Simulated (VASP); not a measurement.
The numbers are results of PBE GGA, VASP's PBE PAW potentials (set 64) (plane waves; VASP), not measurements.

Input for VASP

POSCAR:
```
NbN
1
    0.0000000000     2.2311017780     2.2311017780
    2.2311017780     0.0000000000     2.2311017780
    2.2311017780     2.2311017780     0.0000000000
Nb N
1 1
Direct
  0.0000000000   0.0000000000   0.0000000000
  0.5000000000   0.5000000000   0.5000000000
```

File KPOINTS:
```
Automatic mesh
0
Gamma
14 14 14
0 0 0
```

**INCAR**
```
! general
SYSTEM  = NbN
PREC    = Accurate
ENCUT   = 520   ! plane-wave cut-off (eV)
LREAL   = .FALSE.
LASPH   = .TRUE.

! electronic loop
EDIFF   = 1E-7
NELM    = 100
ALGO    = Normal
LMAXMIX = 4

! smearing
ISMEAR  = 1   ! Methfessel-Paxton
SIGMA   = 0.1   ! width (eV)

! functional
GGA     = PE

! ions
ISIF    = 2

! output
LWAVE   = .FALSE.
LCHARG  = .FALSE.
```

POTCAR, in this order: Nb_sv N (PBE.64 set). Program: vasp_std.

The resulting files:

File OSZICAR:
```
       N       E                     dE             d eps       ncg     rms          rms(c)
DAV:   1     0.168780329202E+03    0.16878E+03   -0.10482E+04  2712   0.146E+03
DAV:   2    -0.134511584819E+02   -0.18223E+03   -0.17535E+03  3148   0.498E+02
DAV:   3    -0.233710897626E+02   -0.99199E+01   -0.95059E+01  3819   0.992E+01
DAV:   4    -0.239748334733E+02   -0.60374E+00   -0.59173E+00  4120   0.240E+01
DAV:   5    -0.239952682400E+02   -0.20435E-01   -0.20432E-01  3964   0.346E+00    0.123E+01
DAV:   6    -0.207145680992E+02    0.32807E+01   -0.16541E+01  4315   0.381E+01    0.461E+00
DAV:   7    -0.205351629145E+02    0.17941E+00   -0.98186E-01  4012   0.107E+01    0.258E+00
DAV:   8    -0.205199523702E+02    0.15211E-01   -0.19882E-01  3804   0.495E+00    0.823E-01
DAV:   9    -0.205162797328E+02    0.36726E-02   -0.35478E-02  3724   0.207E+00    0.465E-01
DAV:  10    -0.205163073570E+02   -0.27624E-04   -0.22476E-03  4010   0.600E-01    0.150E-01
DAV:  11    -0.205162034772E+02    0.10388E-03   -0.75397E-04  3782   0.279E-01    0.406E-02
DAV:  12    -0.205162027233E+02    0.75399E-06   -0.47982E-05  3403   0.790E-02    0.684E-03
DAV:  13    -0.205162024477E+02    0.27552E-06   -0.42600E-06  4654   0.255E-02    0.687E-03
DAV:  14    -0.205162029618E+02   -0.51406E-06   -0.30890E-07  3104   0.784E-03    0.774E-04
DAV:  15    -0.205162030250E+02   -0.63183E-07   -0.20403E-08  1807   0.234E-03
   1 F= -.20516203E+02 E0= -.20515995E+02  d E =-.625219E-03
```

OUTCAR:
```
------------------------ aborting loop because EDIFF is reached ----------------------------------------
  FORCE on cell =-STRESS in cart. coord.  units (eV):
  Direction    XX          YY          ZZ          XY          YZ          ZX
  --------------------------------------------------------------------------------------
  Total       -1.1734141     -1.1734141     -1.1734141     -0.0000000      0.0000000      0.0000000
  in kB      -84.6396274    -84.6396274    -84.6396274     -0.0000000      0.0000000      0.0000000
  external PRESSURE =     -84.6396274 kB  Pullay stress =       0.0000000 kB
  volume of cell :       22.21
      direct lattice vectors                 reciprocal lattice vectors
     0.000000000  2.231101778  2.231101778    -0.224104523  0.224104523  0.224104523
     2.231101778  0.000000000  2.231101778     0.224104523 -0.224104523  0.224104523
     2.231101778  2.231101778  0.000000000     0.224104523  0.224104523 -0.224104523
  FREE ENERGIE OF THE ION-ELECTRON SYSTEM (eV)
  ---------------------------------------------------
  free  energy   TOTEN  =       -20.5162030250 eV

  energy  without entropy=      -20.5155778060  energy(sigma->0) =      -20.51599462
```
(Selected blocks of OUTCAR.)

The compound is NbN in the rock salt structure, the cubic δ form, which competes with hexagonal ones. This cell is one point of a volume scan, at 1.03 of the reference volume. VASP warned that the highest band is occupied, so more bands are needed.
